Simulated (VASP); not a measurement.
OSZICAR of a VASP run on Sn (diamond):

**OSZICAR**
```
       N       E                     dE             d eps       ncg     rms          rms(c)
DAV:   1     0.207752316936E+03    0.20775E+03   -0.15022E+04  1692   0.216E+03
DAV:   2     0.119599810618E+02   -0.19579E+03   -0.19327E+03  1692   0.440E+02
DAV:   3    -0.785103289058E+01   -0.19811E+02   -0.19660E+02  1898   0.148E+02
DAV:   4    -0.849423040656E+01   -0.64320E+00   -0.64173E+00  1878   0.291E+01
DAV:   5    -0.851907981231E+01   -0.24849E-01   -0.24848E-01  2268   0.534E+00    0.292E+00
DAV:   6    -0.846236651136E+01    0.56713E-01   -0.43310E-02  2156   0.308E+00    0.165E+00
DAV:   7    -0.843452382403E+01    0.27843E-01   -0.51372E-02  1856   0.277E+00    0.166E-01
DAV:   8    -0.843532394879E+01   -0.80012E-03   -0.63315E-03  1778   0.107E+00    0.615E-02
DAV:   9    -0.843559974311E+01   -0.27579E-03   -0.35429E-04  2134   0.132E-01    0.158E-02
DAV:  10    -0.843561384473E+01   -0.14102E-04   -0.31906E-05  1986   0.655E-02    0.511E-03
DAV:  11    -0.843561579306E+01   -0.19483E-05   -0.27187E-06  1770   0.139E-02    0.918E-04
DAV:  12    -0.843561588296E+01   -0.89900E-07   -0.22697E-07  1524   0.438E-03
   1 F= -.84356159E+01 E0= -.84354452E+01  d E =-.511932E-03
```

Question: Which electronic solver shows in the log?

Answer: It is blocked Davidson (ALGO = Normal, or the opening steps of other solvers). The INCAR had ALGO = Normal.

Question: Can the final energy be trusted as converged?

Answer: Self-consistency was reached. It stopped with EDIFF = 1E-7, NELM = 100 (PBEsol GGA, plane waves, VASP's PBE PAW potentials (set 64)).

The compound is Sn in the diamond structure, grey tin, stable below 13 °C. This cell is one point of a volume scan, at 1.06 of the reference volume.
